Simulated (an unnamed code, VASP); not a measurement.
# GaN in two plane-wave programs, part 2 of 2

Wanted: the spread between two codes on one cell, functional and k mesh. The cell is generated by rule, not measured, and may not be a known phase. Of the first pair: The structure shown is the start of the unnamed-code relaxation below; VASP solves that cell, so the two are compared at the walk's first step.

VASP 6.6.1 and the unnamed code.

So far: The structure; the unnamed code: relaxation, LDA; VASP: single point, LDA, start cell, pair 1.

### 3. VASP: single point, LDA, start cell, pair 1 (continued)

Level of this step: LDA; plane waves and PAW (Ga_d, N); invented cell (VASP).

Numbers of over 12 decimals in the logs are rounded to 6 here.

Parts of OUTCAR (step 3):

```text
ion  position               nearest neighbor table
   1  0.000  0.000  0.000-   6 1.92   6 1.92   6 1.92   4 2.02
   2  0.333  0.667  0.333-   4 1.92   4 1.92   4 1.92   5 2.02
   3  0.667  0.333  0.667-   5 1.92   5 1.92   5 1.92   6 2.02
   4  0.000  0.000  0.250-   2 1.92   2 1.92   2 1.92   1 2.02
   5  0.333  0.667  0.583-   3 1.92   3 1.92   3 1.92   2 2.02
   6  0.667  0.333  0.917-   1 1.92   1 1.92   1 1.92   3 2.02

  LATTYP: Found a hexagonal cell.
 ALAT       =     3.1110000000
 C/A-ratio  =     2.5918222437

 Subroutine GETGRP returns: Found  6 space group operations
 (whereof  6 operations were pure point group operations)

The static configuration has the point symmetry C_3v.

 Found     35 irreducible k-points:

   k-points           NKPTS =     35   k-points in BZ     NKDIM =     35   number of bands    NBANDS=     33

   dimension x,y,z NGX =    24 NGY =   24 NGZ =   60
   dimension x,y,z NGXF=    48 NGYF=   48 NGZF=  120

   ENCUT  =  520.0 eV  38.22 Ry    6.18 a.u.   5.78  5.78 14.99*2*pi/ulx,y,z

   NELECT =      54.0000    total number of electrons

 k-points in reciprocal lattice and weights: Automatic mesh
   0.00000000  0.00000000  0.00000000       0.004
   0.12500000 -0.00000000  0.00000000       0.023
   0.25000000 -0.00000000  0.00000000       0.023
   0.37500000 -0.00000000  0.00000000       0.023
   0.50000000 -0.00000000  0.00000000       0.012
   0.12500000  0.12500000  0.00000000       0.023
   0.25000000  0.12500000  0.00000000       0.047
   0.37500000  0.12500000  0.00000000       0.047
   0.25000000  0.25000000  0.00000000       0.023
[...]
0.25000000  0.25000000  0.50000000       0.023
   0.37500000  0.25000000  0.50000000       0.023

 average (electrostatic) potential at core
       1 -64.5839       2 -64.5839       3 -64.5839       4 -61.8375       5 -61.8376
       6 -61.8375

 E-fermi :   6.1322

 k-point     1 :       0.0000    0.0000    0.0000
  band No.  band energies     occupation
    ...
     23       4.6578      2.00000
     24       4.6578      2.00000
     25       5.0301      2.00000
     26       5.2937      2.00000
     27       5.2937      2.00000
     28       6.9706      0.00000
     29      10.0583      0.00000
     30      10.0583      0.00000
     31      13.4964      0.00000
     32      13.4964      0.00000
    ...

 k-point     2 :       0.1250   -0.0000    0.0000
  band No.  band energies     occupation
    ...
     23       3.9597      2.00000
     24       4.1842      2.00000
     25       4.6348      2.00000
     26       4.9199      2.00000
     27       5.0423      2.00000
     28       7.9662      0.00000
     29      10.6579      0.00000
     30      10.8189      0.00000
     31      13.1684      0.00000
     32      13.3495      0.00000
    ...

 k-point     3 :       0.2500   -0.0000    0.0000
  band No.  band energies     occupation
    ...
     23       2.5186      2.00000
     24       3.4702      2.00000
     25       4.2526      2.00000
     26       4.4834      2.00000
     27       4.5402      2.00000
     28       9.2175      0.00000
     29      10.3396      0.00000
     30      11.7286      0.00000
     31      12.6505      0.00000
     32      12.8509      0.00000
    ...

  Total        2.2912283      2.2912283     -6.6587497     -0.0000000     -0.0000000      0.0000000
  in kB       54.3179132     54.3179119   -157.8582930     -0.0000000     -0.0000000      0.0000000
  external PRESSURE =     -16.4074893 kB  Pullay stress =       0.0000000 kB

  energy-cutoff  :      520.00
  volume of cell :       67.58
      direct lattice vectors                 reciprocal lattice vectors
     3.111000000  0.000000000  0.000000000     0.321440051  0.185583502  0.000000000
    -1.555500000  2.694205000  0.000000000     0.000000000  0.371167005  0.000000000
     0.000000000  0.000000000  8.063159000     0.000000000  0.000000000  0.124020871

 POSITION                                       TOTAL-FORCE (eV/Angst)
 -----------------------------------------------------------------------------------
      0.00000      0.00000      0.00000        -0.000000     -0.000000      0.411528
      0.00000      1.79614      2.68772         0.000000      0.000000      0.411528
      1.55550      0.89807      5.37544        -0.000000     -0.000000      0.411528
      0.00000      0.00000      2.01579         0.000000      0.000000     -0.411528
      0.00000      1.79614      4.70351         0.000000     -0.000000     -0.411528
      1.55550      0.89807      7.39123        -0.000000      0.000000     -0.411528
 -----------------------------------------------------------------------------------
    total drift:                               -0.000001     -0.000001     -0.000154

  FREE ENERGIE OF THE ION-ELECTRON SYSTEM (eV)
  ---------------------------------------------------
  free  energy   TOTEN  =       -41.6540642087 eV

  energy  without entropy=      -41.6540642087  energy(sigma->0) =      -41.65406421

 total charge
# of ion       s       p       d       tot
------------------------------------------
    1        0.804   0.932  10.188  11.923
    2        0.804   0.932  10.188  11.923
    3        0.804   0.932  10.188  11.923
    4        1.210   2.498   0.000   3.708
    5        1.210   2.498   0.000   3.708
    6        1.210   2.498   0.000   3.708
--------------------------------------------------
tot          6.042  10.288  30.563  46.892

[... 3 further parts left out ...]
```

The run ends at a pressure of -1.64 GPa, with forces up to 0.41 eV/Å.

### 4. Side by side

Known differences besides the potentials themselves: the two LDA forms differ slightly; fixed occupations in the unnamed code, narrow Gaussian smearing in VASP; the cutoff is 420 eV in the unnamed code and 520 eV in VASP; VASP's log shows a relativistic correction to its local exchange, the unnamed code's none. Total energies have different zeros and are not compared.

Forces (eV/Å; atoms numbered as in POSCAR):

| atom | unnamed code x, y, z | VASP x, y, z |
| --- | --- | --- |
| Ga1 | 0.000, 0.000, 0.387 | 0.000, 0.000, 0.412 |
| Ga2 | 0.000, 0.000, 0.387 | 0.000, 0.000, 0.412 |
| Ga3 | 0.000, 0.000, 0.387 | 0.000, 0.000, 0.412 |
| N4 | 0.000, 0.000, -0.387 | 0.000, 0.000, -0.412 |
| N5 | 0.000, 0.000, -0.387 | 0.000, 0.000, -0.412 |
| N6 | 0.000, 0.000, -0.387 | 0.000, 0.000, -0.412 |

The forces differ by 14 meV/Å r.m.s., which is 5.9 % of the r.m.s. force of 0.238 eV/Å (both taken over all components).

### 5. The unnamed code: relaxation, LDA

This run makes the geometry at which the two programs are then compared. The cell compared in this pair holds 65.06 Å³, against 67.58 Å³ for the pair before.

The structure compared here is the end of the unnamed-code relaxation.

This is the run of step 2 again, met here at its other cell.

### 6. VASP: single point, LDA, cell relaxed in part, pair 2

The same cell, functional (in two slightly different forms) and mesh now go to VASP, with its own data sets.

INCAR reads:

```
SYSTEM = GaN
PREC = Accurate
ENCUT = 600
EDIFF = 1E-06
NELM = 120
ISMEAR = 0
SIGMA = 0.01
LREAL = .FALSE.
ALGO = Normal
GGA = CA
NBANDS = 33
LORBIT = 11
LWAVE = .FALSE.
LCHARG = .FALSE.
ISIF = 2
LASPH = .TRUE.
GGA_COMPAT = .FALSE.
EFERMI = MIDGAP
KPAR = 2
```

POSCAR reads:

```
GaN
1.0
    3.1110000000      0.0000000000      0.0000000000
   -1.5555000000      2.6942050312      0.0000000000
    0.0000000000      0.0000000000      7.7617579297
Ga N
3 3
Direct
    0.0000000000      0.0000000000      0.0009872415
    0.3333333333      0.6666666667      0.3343205748
    0.6666666667      0.3333333333      0.6676539082
    0.0000000000      0.0000000000      0.2490127585
    0.3333333333      0.6666666667      0.5823460918
    0.6666666667      0.3333333333      0.9156794252
```

KPOINTS reads:

```
Automatic mesh
0
Gamma
8 8 4
0 0 0
```

Potentials, in the order of the species: Ga_d and N (LDA family, release 64).

Command:

```bash
$ mpirun -np 2 vasp_std
```

The log of the run:

```text
[... set-up lines as in an earlier step ...]
 entering main loop
       N       E                     dE             d eps       ncg     rms          rms(c)
DAV:   1     0.509619945117E+03    0.50962E+03   -0.29206E+04  2622   0.334E+03
DAV:   2     0.349981838292E+02   -0.47462E+03   -0.45888E+03  2478   0.650E+02
DAV:   3    -0.433398664998E+02   -0.78338E+02   -0.77169E+02  2552   0.197E+02
DAV:   4    -0.480740032737E+02   -0.47341E+01   -0.47111E+01  3178   0.488E+01
[...]
DAV:  12    -0.417908297688E+02   -0.22951E-04   -0.24810E-04  2636   0.102E-01    0.263E-02
DAV:  13    -0.417908288435E+02    0.92533E-06   -0.17065E-05  3783   0.475E-02    0.773E-03
DAV:  14    -0.417908289117E+02   -0.68191E-07   -0.30751E-06  2264   0.140E-02
   1 F= -.41790829E+02 E0= -.41790829E+02  d E =0.000000E+00
```

From OUTCAR (step 6):

```text
  Total        2.9438316      2.9438316      0.4325550     -0.0000000      0.0000000      0.0000000
  in kB       72.4991307     72.4991307     10.6527351     -0.0000000      0.0000000      0.0000000
  external PRESSURE =      51.8836655 kB  Pullay stress =       0.0000000 kB

 POSITION                                       TOTAL-FORCE (eV/Angst)
 -----------------------------------------------------------------------------------
      0.00000      0.00000      0.00766        -0.000000     -0.000000      0.005056
     -0.00000      1.79614      2.59492        -0.000000      0.000000      0.005056
      1.55550      0.89807      5.18217         0.000000      0.000000      0.005056
      0.00000      0.00000      1.93278         0.000000     -0.000000     -0.005056
     -0.00000      1.79614      4.52003         0.000000      0.000000     -0.005056
      1.55550      0.89807      7.10728         0.000000     -0.000000     -0.005056
 -----------------------------------------------------------------------------------
    total drift:                               -0.000000     -0.000000     -0.000529

  FREE ENERGIE OF THE ION-ELECTRON SYSTEM (eV)
  ---------------------------------------------------
  free  energy   TOTEN  =       -41.7908289117 eV

  energy  without entropy=      -41.7908289117  energy(sigma->0) =      -41.79082891

[... 1 part as in an earlier step ...]

[... 2 further parts left out ...]
[key lines of the parts left out:]
E-fermi :   6.7107
```

The run ends at a pressure of 5.19 GPa, with forces up to 0.0051 eV/Å.

### 7. Side by side

What differs besides the data sets and the points named for the pairs above, as far as they apply: the cutoff is 420 eV in the unnamed code and 600 eV in VASP; the unnamed code's pressure holds a Pulay correction, VASP's none. Total energies have different zeros and are not compared.

Both answers:

| quantity | unnamed code | VASP | difference |
| --- | --- | --- | --- |
| pressure (GPa) | 4.09 | 5.19 | -1.10 |
| gap on the k mesh (eV) | 2.026 | 2.042 | -0.016 |

The largest component of a force difference here is 5 meV/Å. A gap on the mesh is an upper bound, since the band edges may lie between its points.

### 8. Outcome

```
r.m.s. force difference (single point, LDA, start cell, pair 1)          : 5.9 % of the r.m.s. force
difference in pressure (single point, LDA, cell relaxed in part, pair 2) : -1.1 GPa
```

What this shows: The r.m.s. force difference is 5.9 % of the r.m.s. force (single point, LDA, start cell, pair 1), beyond the 3 % picked in this series as the mark of a large difference. What causes the difference of the single point, LDA, start cell, pair 1 pair stays open here. What causes the difference of the single point, LDA, cell relaxed in part, pair 2 pair stays open here. How closely two codes agree says nothing of how well the functional describes the real material.

[Lines on the potential files, build, host, timing and source positions are cut from VASP's logs without a mark.]

[Logs are printed without paths, hosts, clocks, repeated set-up lines and the standing remarks that a program may print on its own settings, such as how far it seeks lower states.]

[Hosts, paths, dates, database ids (printed as entryN), source tags and the programs' standing remarks are cut or masked in the printed files.]

[VASP runs that did not converge can be left out without a line of their own.]
